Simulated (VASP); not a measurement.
# Band-edge properties of SiTe2, part 2 of 3

The runs below take SiTe2 at its given cell and follow the band edges through several levels. The cell is generated by rule, not measured, and may not be a known phase.

VASP 6.6.1, plane waves and PAW; the level of theory is named at each step.

So far. Step 3 (Bands on a dense mesh): At 24.6 GPa the cell is away from the equilibrium volume of this level: left free, it would expand.

The structure was built from a prototype and need not be the compound's stable phase.

## Step 4: Bands with spin-orbit coupling

This step: PBEsol, spin-orbit coupling; plane waves and PAW (Si, Te); invented cell (VASP 6.6.1).

Spin-orbit coupling can split and shift the band edges, more so for heavy elements, so the bands are solved again with spinors.

The input, INCAR:

```
SYSTEM = SiTe2
PREC = Accurate
ENCUT = 400
EDIFF = 1E-06
NELM = 100
ISMEAR = 0
SIGMA = 0.02
LREAL = .FALSE.
ALGO = Normal
GGA = PS
LNONCOLLINEAR = .TRUE.
MAGMOM = 0 0 0 0 0 0 0 0 0
NBANDS = 28
GGA_COMPAT = .FALSE.
LASPH = .TRUE.
LSORBIT = .TRUE.
LORBIT = 11
LWAVE = .FALSE.
LCHARG = .FALSE.
KPAR = 4
ISIF = 2
```

The input, POSCAR:

```
SiTe2
1.0
    0.0000000000      3.1343200000      3.1343200000
    3.1343200000      0.0000000000      3.1343200000
    3.1343200000      3.1343200000      0.0000000000
Si Te
1 2
Direct
    0.0000000000      0.0000000000      0.0000000000
    0.2500000000      0.2500000000      0.2500000000
    0.7500000000      0.7500000000      0.7500000000
```

The input, KPOINTS:

```
Automatic mesh
0
Gamma
8 8 8
0 0 0
```

The input, KPOINTS_OPT:

```
Line mode
16
Line-mode
Reciprocal
  0.00000000   0.00000000   0.00000000 GAMMA
  0.50000000   0.00000000   0.50000000 X

  0.50000000   0.00000000   0.50000000 X
  0.50000000   0.25000000   0.75000000 W

  0.50000000   0.25000000   0.75000000 W
  0.37500000   0.37500000   0.75000000 K

  0.37500000   0.37500000   0.75000000 K
  0.00000000   0.00000000   0.00000000 GAMMA

  0.00000000   0.00000000   0.00000000 GAMMA
  0.50000000   0.50000000   0.50000000 L

  0.50000000   0.50000000   0.50000000 L
  0.62500000   0.25000000   0.62500000 U

  0.62500000   0.25000000   0.62500000 U
  0.50000000   0.25000000   0.75000000 W

  0.50000000   0.25000000   0.75000000 W
  0.50000000   0.50000000   0.50000000 L

  0.50000000   0.50000000   0.50000000 L
  0.37500000   0.37500000   0.75000000 K

  0.62500000   0.25000000   0.62500000 U
  0.50000000   0.00000000   0.50000000 X
```

Potentials, in the order of the species: Si and Te (PBE family, release 64).

On the command line:

```sh
$ mpirun -np 4 vasp_ncl
```

Output:

```text
[... set-up lines as in an earlier step ...]
 entering main loop
       N       E                     dE             d eps       ncg     rms          rms(c)
DAV:   1     0.523643212078E+02    0.52364E+02   -0.50783E+03  1624   0.763E+02
DAV:   2    -0.711280861546E+01   -0.59477E+02   -0.55351E+02  2068   0.144E+02
DAV:   3    -0.108314470523E+02   -0.37186E+01   -0.36333E+01  2084   0.346E+01
DAV:   4    -0.108964500818E+02   -0.65003E-01   -0.64879E-01  1884   0.535E+00
DAV:   5    -0.108979082326E+02   -0.14582E-02   -0.14581E-02  1932   0.857E-01    0.175E+01
DAV:   6    -0.107701445489E+02    0.12776E+00   -0.10976E-01  1788   0.204E+00    0.104E+01
DAV:   7    -0.107437976106E+02    0.26347E-01   -0.77714E-02  1872   0.153E+00    0.358E+00
DAV:   8    -0.107427813337E+02    0.10163E-02   -0.51516E-03  1780   0.458E-01    0.834E-01
DAV:   9    -0.107414256793E+02    0.13557E-02   -0.37460E-03  1724   0.350E-01    0.211E-01
DAV:  10    -0.107413957271E+02    0.29952E-04   -0.31769E-04  1796   0.116E-01    0.630E-02
DAV:  11    -0.107413892314E+02    0.64957E-05   -0.85243E-06  1948   0.202E-02    0.273E-02
DAV:  12    -0.107413877584E+02    0.14729E-05   -0.25016E-06  1836   0.889E-03    0.964E-03
DAV:  13    -0.107413880779E+02   -0.31947E-06   -0.55851E-07  1032   0.460E-03
   1 F= -.10741388E+02 E0= -.10741318E+02  d E =-.141044E-03  mag=     0.0000     0.0000     0.0000
 Start KPOINTS_OPT (optional k-point list driver)
k-point batch [1-29\160]
       N       E                     dE             ncg
DAV:   1     0.381733409771E+04   -0.49875E+04     1624
DAV:   2     0.213235252259E+04   -0.16850E+04     2004
DAV:   3     0.201671510733E+04   -0.11564E+03     2128
DAV:   4     0.201414224510E+04   -0.25729E+01     1896
DAV:   5     0.201407933694E+04   -0.62908E-01     1992
DAV:   6     0.201407697613E+04   -0.23608E-02     1992
DAV:   7     0.201407689144E+04   -0.84694E-04     2004
DAV:   8     0.201407688807E+04   -0.33726E-05     1572
DAV:   9     0.201407688795E+04   -0.11541E-06     1088
[...]
k-point batch [146-160\160]
       N       E                     dE             ncg
DAV:   1     0.776332128842E+04   -0.46660E+04      840
DAV:   2     0.690781737279E+04   -0.85550E+03     1056
DAV:   3     0.685133272079E+04   -0.56485E+02     1156
DAV:   4     0.685005001561E+04   -0.12827E+01     1040
DAV:   5     0.685001622685E+04   -0.33789E-01     1076
DAV:   6     0.685001501293E+04   -0.12139E-02     1108
DAV:   7     0.685001496549E+04   -0.47442E-04     1052
DAV:   8     0.685001496343E+04   -0.20529E-05      928
DAV:   9     0.685001496333E+04   -0.10178E-06      640
```

Wall time 50 s (4 MPI ranks of Intel Xeon 6975P-C (Granite Rapids), shared host); peak memory 1.2 GiB.

OUTCAR, selected parts (step 4):

```text
The static configuration has the point symmetry O_h .

 Found     29 irreducible k-points:

   k-points           NKPTS =     29   k-points in BZ     NKDIM =     29   number of bands    NBANDS=     28

   NELECT =      16.0000    total number of electrons

 E-fermi :  10.7829

 k-point     1 :       0.0000    0.0000    0.0000
  band No.  band energies     occupation
    ...
     14       7.5794      1.00000
     15       7.9024      1.00000
     16       7.9024      1.00000
     17       7.9024      1.00000
     18       7.9024      1.00000
     19      11.5657      0.00000
     20      11.5657      0.00000
     21      12.1551      0.00000
     22      12.1551      0.00000
     23      12.1551      0.00000
    ...

 k-point     2 :       0.1250    0.0000    0.0000
  band No.  band energies     occupation
    ...
     14       7.6763      1.00000
     15       7.9796      1.00000
     16       7.9796      1.00000
     17       9.6952      1.00000
     18       9.6952      1.00000
     19      11.4693      0.00000
     20      11.4693      0.00000
     21      11.7780      0.00000
     22      11.7780      0.00000
     23      11.9458      0.00000
    ...

  Total        9.7079726      9.7079726      9.7079726     -0.0000000     -0.0000000      0.0000000
  in kB      252.5684656    252.5684656    252.5684656     -0.0000000     -0.0000000      0.0000000
  external PRESSURE =     252.5684656 kB  Pullay stress =       0.0000000 kB

 POSITION                                       TOTAL-FORCE (eV/Angst)
 -----------------------------------------------------------------------------------
      0.00000      0.00000      0.00000        -0.000000      0.000000      0.000000
      1.56716      1.56716      1.56716         0.000000     -0.000000      0.000000
      4.70148      4.70148      4.70148        -0.000000      0.000000     -0.000000
 -----------------------------------------------------------------------------------
    total drift:                                0.000000      0.000000      0.000000

  FREE ENERGIE OF THE ION-ELECTRON SYSTEM (eV)
  ---------------------------------------------------
  free  energy   TOTEN  =       -10.7413880779 eV

  energy  without entropy=      -10.7412470336  energy(sigma->0) =      -10.74131756

 Spin-Orbit-Coupling matrix elements
 Ion:    1  E_soc:     -0.0002115
 Ion:    2  E_soc:     -0.2331574
 Ion:    3  E_soc:     -0.2331574

 total charge
# of ion       s       p       d       tot
------------------------------------------
    1        0.909   0.703   0.000   1.612
    2        1.437   1.892   0.117   3.445
    3        1.437   1.892   0.117   3.445
--------------------------------------------------
tot          3.782   4.486   0.234   8.502

 magnetization (x)
# of ion       s       p       d       tot
------------------------------------------
    1        0.000   0.000   0.000   0.000
    2       -0.000   0.000   0.000   0.000
    3        0.000  -0.000  -0.000  -0.000
--------------------------------------------------
tot          0.000  -0.000   0.000  -0.000

 magnetization (y)
# of ion       s       p       d       tot
------------------------------------------
    1        0.000  -0.000   0.000   0.000
    2        0.000   0.000   0.000   0.000
    3        0.000   0.000   0.000   0.000
--------------------------------------------------
tot          0.000  -0.000   0.000   0.000

 magnetization (z)
# of ion       s       p       d       tot
------------------------------------------
    1        0.000   0.000   0.000   0.000
    2       -0.000   0.000  -0.000  -0.000
    3       -0.000  -0.000  -0.000  -0.000
--------------------------------------------------
tot         -0.000  -0.000  -0.000  -0.000

[... 7 parts as in an earlier step ...]

[... 5 further parts left out ...]
```

LASPH is switched on together with spin-orbit coupling, so the change from the scalar run holds both.

This step gave:

| Property | Result |
| --- | --- |
| SCF cycles | 13 |
| bands | 28 |
| irreducible k-points | 29 |
| free energy (TOTEN) | -10.74 eV |
| energy at zero smearing | -10.74 eV |
| Fermi energy | 10.78 eV |
| pressure | 25.26 GPa |

The spin moment in the PAW sphere vanishes on all atoms.

On-site spin-orbit energy by atom:

```csv
atom,on-site spin-orbit energy (eV)
Si1,0.000
Te2,-0.233
Te3,-0.233
```

Electronic bands along the path, in eV, zero at the Fermi level; # counts the bands kept:

```csv
point,#11,#12,#13,#14,#15,#16,#17,#18
Γ,-3.20,-3.20,-2.88,-2.88,-2.88,-2.88,0.78,0.78
0.53 of the way,-1.05,-1.05,-0.92,-0.92,-0.54,-0.54,1.02,1.02
X,0.63,0.63,1.34,1.34,3.06,3.06,3.07,3.07
0.47 of the way,-0.96,-0.96,1.16,1.16,2.44,2.44,2.87,2.87
W,-1.24,-1.24,0.53,0.53,1.43,1.43,2.36,2.36
0.47 of the way,-1.49,-1.49,0.77,0.77,1.15,1.15,2.33,2.33
K,-1.22,-1.22,-0.54,-0.54,2.18,2.18,2.47,2.47
0.47 of the way,-3.48,-3.48,-0.53,-0.53,-0.05,-0.05,0.60,0.60
Γ,-3.20,-3.20,-2.88,-2.88,-2.88,-2.88,0.78,0.78
0.53 of the way,-3.36,-3.36,-2.99,-2.99,0.43,0.43,1.15,1.15
L,-3.51,-3.51,-3.11,-3.11,2.17,2.17,3.11,3.11
0.47 of the way,-2.49,-2.49,-0.64,-0.64,0.53,0.53,2.69,2.69
U,-1.22,-1.22,-0.54,-0.54,2.18,2.18,2.47,2.47
0.53 of the way,-1.49,-1.49,0.77,0.77,1.15,1.15,2.33,2.33
W,-1.24,-1.24,0.53,0.53,1.43,1.43,2.36,2.36
0.47 of the way,-1.14,-1.14,-0.10,-0.10,0.33,0.33,1.55,1.55
L,-3.51,-3.51,-3.11,-3.11,2.17,2.17,3.11,3.11
0.47 of the way,-2.49,-2.49,-0.64,-0.64,0.53,0.53,2.69,2.69
K,-1.22,-1.22,-0.54,-0.54,2.18,2.18,2.47,2.47
jump to U,-1.22,-1.22,-0.54,-0.54,2.18,2.18,2.47,2.47
0.47 of the way,-0.11,-0.11,0.55,0.55,2.82,2.82,3.44,3.44
X,0.63,0.63,1.34,1.34,3.06,3.06,3.07,3.07
```

Of the projections kept (Si, Te), the largest for each band there; the rest of the weight can lie on other orbitals:

```csv
point,#11,#12,#13,#14,#15,#16,#17,#18
Γ,Te 0.54,Te 0.54,Si 0.54,Si 0.54,Si 0.54,Si 0.54,Te 0.89,Te 0.89
X,Te 1.00,Te 1.00,Te 1.00,Te 1.00,Si 0.65,Si 0.65,Te 0.97,Te 0.97
W,Te 0.59,Te 0.59,Si 0.61,Si 0.61,Te 1.00,Te 1.00,Te 0.99,Te 0.99
K,Te 0.82,Te 0.82,Te 0.97,Te 0.97,Te 0.78,Te 0.78,Te 0.75,Te 0.75
Γ,Te 0.54,Te 0.54,Si 0.54,Si 0.54,Si 0.54,Si 0.54,Te 0.89,Te 0.89
L,Te 1.00,Te 1.00,Te 0.94,Te 0.94,Te 0.73,Te 0.73,Te 0.59,Te 0.59
```

## Step 5: Orbitals for bands with HSE06

This step: PBE; plane waves and PAW (Si, Te); invented cell (VASP 6.6.1).

The hybrid starts from PBE orbitals, which saves many expensive cycles.

The input, INCAR:

```
SYSTEM = SiTe2
PREC = Accurate
ENCUT = 400
EDIFF = 1E-05
NELM = 100
ISMEAR = 0
SIGMA = 0.02
LREAL = .FALSE.
ALGO = Normal
GGA = PE
NBANDS = 14
LORBIT = 11
LWAVE = .TRUE.
LCHARG = .FALSE.
KPAR = 4
```

POSCAR is that of step 4.

The input, KPOINTS:

```
Automatic mesh
0
Gamma
4 4 4
0 0 0
```

On the command line:

```sh
$ mpirun -np 4 vasp_std
```

Output:

```text
[banner, memory and clock lines left out]
running    4 mpi-ranks, on    1 nodes
 distrk:  each k-point on    1 cores,    4 groups
 distr:  one band on    1 cores,    1 groups

 POSCAR found type information on POSCAR SiTe
 POSCAR found :  2 types and       3 ions
 LDA part: xc-table for (Slater+PW92), standard interpolation
 POSCAR, INCAR and KPOINTS ok, starting setup
 FFT: planning ... GRIDC
 FFT: planning ... GRID_SOFT
 FFT: planning ... GRID
 WAVECAR not read
 entering main loop
       N       E                     dE             d eps       ncg     rms          rms(c)
DAV:   1     0.493438628729E+02    0.49344E+02   -0.52862E+03   224   0.757E+02
DAV:   2    -0.657160361176E+01   -0.55915E+02   -0.51639E+02   310   0.126E+02
DAV:   3    -0.910163747921E+01   -0.25300E+01   -0.25135E+01   266   0.297E+01
DAV:   4    -0.913444507696E+01   -0.32808E-01   -0.32803E-01   268   0.412E+00
DAV:   5    -0.913517983972E+01   -0.73476E-03   -0.73476E-03   290   0.610E-01    0.155E+01
DAV:   6    -0.896663946124E+01    0.16854E+00   -0.19136E-01   260   0.255E+00    0.914E+00
DAV:   7    -0.894589349943E+01    0.20746E-01   -0.12319E-01   266   0.191E+00    0.182E+00
DAV:   8    -0.894142323856E+01    0.44703E-02   -0.20208E-02   230   0.882E-01    0.423E-01
DAV:   9    -0.894140630033E+01    0.16938E-04   -0.72413E-04   260   0.189E-01    0.190E-01
DAV:  10    -0.894139171851E+01    0.14582E-04   -0.26998E-05   248   0.350E-02    0.195E-02
DAV:  11    -0.894139178866E+01   -0.70156E-07   -0.87249E-06   118   0.164E-02
   1 F= -.89413918E+01 E0= -.89407215E+01  d E =-.134066E-02
 writing wavefunctions
```

Wall time 2 s (4 MPI ranks); peak memory 0.59 GiB.

From OUTCAR (step 5):

```text
   k-points           NKPTS =      8   k-points in BZ     NKDIM =      8   number of bands    NBANDS=     14

   NELECT =      16.0000    total number of electrons

 E-fermi :  11.2661

 k-point     1 :       0.0000    0.0000    0.0000
  band No.  band energies     occupation
    ...
      5       6.0330      2.00000
      6       7.6299      2.00000
      7       7.9383      2.00000
      8       7.9383      2.00000
      9       7.9383      2.00000
     10      12.0865      0.00000
     11      12.0865      0.00000
     12      12.0865      0.00000
     13      14.1722      0.00000
     14      14.1722      0.00000

  Total       10.6346230     10.6346230     10.6346230     -0.0000000     -0.0000000      0.0000000
  in kB      276.6767625    276.6767625    276.6767625     -0.0000000     -0.0000000      0.0000000
  external PRESSURE =     276.6767625 kB  Pullay stress =       0.0000000 kB

 POSITION                                       TOTAL-FORCE (eV/Angst)
 -----------------------------------------------------------------------------------
      0.00000      0.00000      0.00000         0.000000     -0.000000      0.000000
      1.56716      1.56716      1.56716         0.000000      0.000000      0.000000
      4.70148      4.70148      4.70148        -0.000000     -0.000000     -0.000000
 -----------------------------------------------------------------------------------
    total drift:                               -0.000000      0.000000      0.000000

  FREE ENERGIE OF THE ION-ELECTRON SYSTEM (eV)
  ---------------------------------------------------
  free  energy   TOTEN  =        -8.9413917887 eV

  energy  without entropy=       -8.9400511310  energy(sigma->0) =       -8.94072146

[... 6 parts as in an earlier step ...]

[... 10 further parts left out ...]
```

The k-mesh is coarse for a metal.

Numbers from this step:

| Quantity | Value |
| --- | --- |
| SCF cycles | 11 |
| bands | 14 |
| irreducible k-points | 8 |
| free energy (TOTEN) | -8.941 eV |
| energy at zero smearing | -8.941 eV |
| Fermi energy | 11.27 eV |
| pressure | 27.67 GPa |

The run ends at a pressure of 27.67 GPa.

(Part 2 of 3 ends here.)

[Lines on the potential files, build, host, timing and source positions are cut from VASP's logs without a mark.]

[Logs are printed without paths, hosts, clocks, repeated set-up lines and the standing remarks that a program may print on its own settings, such as how far it seeks lower states.]

[Hosts, paths, dates, database ids (printed as entryN), source tags and the programs' standing remarks are cut or masked in the printed files.]

[In band tables of VASP the shares of atoms and orbitals are scaled to a sum of 1 inside the atoms' spheres.]
